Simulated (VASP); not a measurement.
A VASP calculation is set up with these files.

### INCAR
```
! general
SYSTEM =MnAs
PREC   =Accurate
ENCUT  =400
LREAL  =F
LASPH  =T

! electronic loop
EDIFF  =1E-6
NELM   =100
ALGO   =Normal
LMAXMIX=4

! smearing
ISMEAR =1
SIGMA  =0.1

! functional
GGA    =PS

! spin
ISPIN  =2
MAGMOM =4.0 0.0

! ions
IBRION =2
NSW    =60
ISIF   =3
EDIFFG =-0.01

! output
LWAVE  =F
LCHARG =F
LORBIT =10
```

### POSCAR
```
MnAs
1
    0.0000000000     2.9791270000     2.9791270000
    2.9791270000     0.0000000000     2.9791270000
    2.9791270000     2.9791270000     0.0000000000
Mn As
1 1
Direct
  0.0000000000   0.0000000000   0.0000000000
  0.2500000000   0.2500000000   0.2500000000
```

**KPOINTS**
```
Automatic mesh
0
Gamma
10 10 10
0 0 0
```

POTCAR, in this order: Mn_pv As (PBE.64 set). Program: vasp_std.

Task: Write an equivalent input for Quantum ESPRESSO's pw.x.

Result: One equivalent input (not run):
```
&CONTROL
  calculation = 'vc-relax'
  pseudo_dir = './pseudo'
  outdir = './out'
  tprnfor = .true.
  tstress = .true.
  nstep = 60
  forc_conv_thr = 0.00039
/
&SYSTEM
  ibrav = 0
  nat = 2
  ntyp = 2
  ecutwfc = 96
  occupations = 'smearing'
  smearing = 'methfessel-paxton'
  degauss = 0.00735
  input_dft = 'pbesol'
  nspin = 2
  starting_magnetization(1) = 0.4
/
&ELECTRONS
  conv_thr = 7.3e-08
  electron_maxstep = 100
/
&IONS
/
&CELL
/
ATOMIC_SPECIES
  Mn 54.938 Mn.upf
  As 74.922 As.upf
CELL_PARAMETERS angstrom
     0.0000000    2.9791270    2.9791270
     2.9791270    0.0000000    2.9791270
     2.9791270    2.9791270    0.0000000
ATOMIC_POSITIONS crystal
  Mn   0.0000000  0.0000000  0.0000000
  As   0.2500000  0.2500000  0.2500000
K_POINTS automatic
  10 10 10 0 0 0
```
What does not carry over: the potentials are each code's own (VASP's PAW set, PseudoDojo norm-conserving files in pw.x), so ENCUT and ecutwfc are chosen apart and not converted; conv_thr bounds pw.x's estimated SCF error, while EDIFF bounds the energy change between steps; starting_magnetization is a fraction of the valence charge and MAGMOM a moment in μB, so they match only roughly; forc_conv_thr acts on force components and is met together with etot_conv_thr.

The structure was generated: MnAs was put into the zinc blende type (F-43m), which need not be its known phase. This run relaxes it. Symmetry was kept, so distortions that lower it aren't found.
